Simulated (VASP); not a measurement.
Here is the system:

```
CELL_PARAMETERS angstrom
      0.00000     1.77833     1.77833
      1.77833     0.00000     1.77833
      1.77833     1.77833     0.00000
ATOMIC_POSITIONS crystal
  C  0.00000 0.00000 0.00000
  C  0.25000 0.25000 0.25000
```

Computed with PBEsol GGA, VASP's PBE PAW potentials (set 64) (plane waves; VASP). Numerical set-up: 600 eV cut-off, 14×14×14 Γ-centred mesh, Gaussian smearing of 0.050 eV, potentials C.

Each row applies one change to this cell, which was relaxed at other settings and keeps the small stress of the first row; at a fixed cut-off the stress holds a Pulay part, so it need not integrate to ΔE exactly. Stress is in GPa, positive when the cell is compressed; gaps are those on the k-mesh, and 0.00 means metallic.

```
change                                    ΔE (meV/atom)     σxx     σyy    σzz  largest shear component, with its sign (GPa)  largest force (eV/Å)  gap (eV)
----------------------------------------  -------------  ------  ------  -----  --------------------------------------------  --------------------  --------
none                                                0.0   -0.64   -0.64  -0.64                                          0.00                 0.000      4.03
biaxial strain of +0.5 % in the xy plane            1.0   -6.57   -6.57  -2.01                                          0.00                 0.000      3.88
biaxial strain of -0.5 % in the xy plane            1.1    5.52    5.52   0.79                                          0.00                 0.000      3.98
biaxial strain of +1.0 % in the xy plane            4.1  -12.25  -12.25  -3.30                                          0.00                 0.000      3.73
biaxial strain of -1.0 % in the xy plane            4.4   11.94   11.94   2.31                                          0.00                 0.000      3.94
biaxial strain of +1.5 % in the xy plane            9.3  -17.70  -17.70  -4.52                                          0.00                 0.000      3.58
biaxial strain of -1.5 % in the xy plane            9.9   18.62   18.62   3.91                                          0.00                 0.000      3.90
biaxial strain of +2.0 % in the xy plane           16.3  -22.93  -22.93  -5.68                                          0.00                 0.000      3.44
biaxial strain of -2.0 % in the xy plane           17.8   25.57   25.57   5.59                                          0.00                 0.000      3.85
biaxial strain of +2.5 % in the xy plane           25.2  -27.94  -27.94  -6.77                                          0.00                 0.000      3.31
biaxial strain of -2.5 % in the xy plane           28.0   32.80   32.80   7.37                                          0.00                 0.000      3.80
biaxial strain of +3.0 % in the xy plane           36.0  -32.75  -32.75  -7.80                                          0.00                 0.000      3.17
biaxial strain of -3.0 % in the xy plane           40.8   40.31   40.31   9.24                                          0.00                 0.000      3.76
```

Failed runs are left out, and for metals the shear rows, which the mesh's noise covers.

The compound is C in the diamond structure.
